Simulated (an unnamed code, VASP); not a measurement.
**Ti2O in VASP and in the unnamed code**

Contents of INCAR:

```
SYSTEM = Ti2O
ALGO = Normal
EDIFF = 1E-7
ENCUT = 520
GGA = PS
ISIF = 2
ISMEAR = -1
LASPH = .TRUE.
LCHARG = .FALSE.
LREAL = .FALSE.
LWAVE = .FALSE.
NBANDS = 22
NELM = 80
PREC = Accurate
SIGMA = 0.05
```

File KPOINTS:

```
k-points
0
G
  10 10 6
  0 0 0
```

Contents of POSCAR:

```
Ti2O
1.0
    2.9766576738      0.0000000000      0.0000000000
   -1.4883288369      2.5778611639      0.0000000000
    0.0000000000      0.0000000000      4.8054352321
Ti O
2 1
Direct
    0.3333333333      0.6666666667      0.7212600000
    0.6666666667      0.3333333333      0.2787400000
    0.0000000000      0.0000000000      0.0000000000
```

input.yaml

```yaml
crystal:
  lattice:
    - [2.9766576738, 0.0, 0.0]
    - [-1.4883288369, 2.5778611639, 0.0]
    - [0.0, 0.0, 4.8054352321]
  atoms:
    - { symbol: Ti, position: [0.3333333333, 0.6666666667, 0.72126] }
    - { symbol: Ti, position: [0.6666666667, 0.3333333333, 0.27874] }
    - { symbol: O, position: [0.0, 0.0, 0.0] }
hamiltonian:
  xc: pbesol
  pseudopotentials: { kind: paw }
kpoints:
  mp_grid: { grid: [10, 10, 6] }
scf:
  occupations: { method: fermi_dirac, width: 0.05 }
output:
  forces: true
  stress: true
  eigenvalues: true
```

Change from the starting cell: volume scaled by 1.06.

Alike in both runs: task single point; functional PBEsol; k mesh 10 × 10 × 6; occupations fermi-dirac, width 0.05 eV; no spin polarisation.

|  | VASP | unnamed code |
| --- | --- | --- |
| version | VASP 6.6.1 | unnamed code |
| potentials or method | VASP PAW PBE potentials, release 64 (Ti_sv, O) | unnamed-code PAW |
| plane-wave cutoff (eV) | 520 | 420 |
| valence electrons in the cell | 30 | 30 |

|  | VASP | unnamed code | unnamed code less VASP |
| --- | --- | --- | --- |
| gap on the k mesh at the Fermi level (eV) | none | none | - |
| pressure (GPa) | -6.6 | -6.8 | -0.21 |
| largest component of the traceless stress (GPa) | 2.56 | 2.55 | -0.013 |
| rms of the force components (eV/Å) | 0.579 | 0.596 | +0.0169 |

Atom by atom the forces differ by 0.017 eV/Å (rms over components). A gap of «none» marks a metal or a gap that the smearing closes. With one functional, cell and mesh, what is left measures potentials, basis and numerics.

Caveats: semilocal functionals often make such compounds metallic where correlation or magnetic order opens a gap, which also shifts bond lengths; the PAW data sets were made with another functional, which shifts forces and pressure a little (VASP); the pressure holds a Pulay correction of +0.4 GPa for the finite cutoff (unnamed code); the PAW data sets come from PBE, with cores solved anew for the run's functional, which leaves a small shift of forces and pressure (unnamed code); forces of over 1 eV/Å show positions far from the minimum, so gaps and moduli don't describe the material at rest (unnamed code).

How long it took:

|  | VASP | unnamed code |
| --- | --- | --- |
| wall time | not given | 2.1 s |
| run on | 1 core | 1 thread |
| processor | Intel Xeon 6975P-C (Granite Rapids) | Intel Xeon at 2.3 GHz |
| launch command | `mpirun -np 1 vasp_std > vasp.out` | `dft run input.yaml --threads 1 --pin off --max-ram 3584MiB --backend cpu --events-out ev --progress --plain --runs-dir out` |

Each run was timed once on a shared host, so it is rough. A run may also have computed things that aren't shown. The unnamed code was a development build.
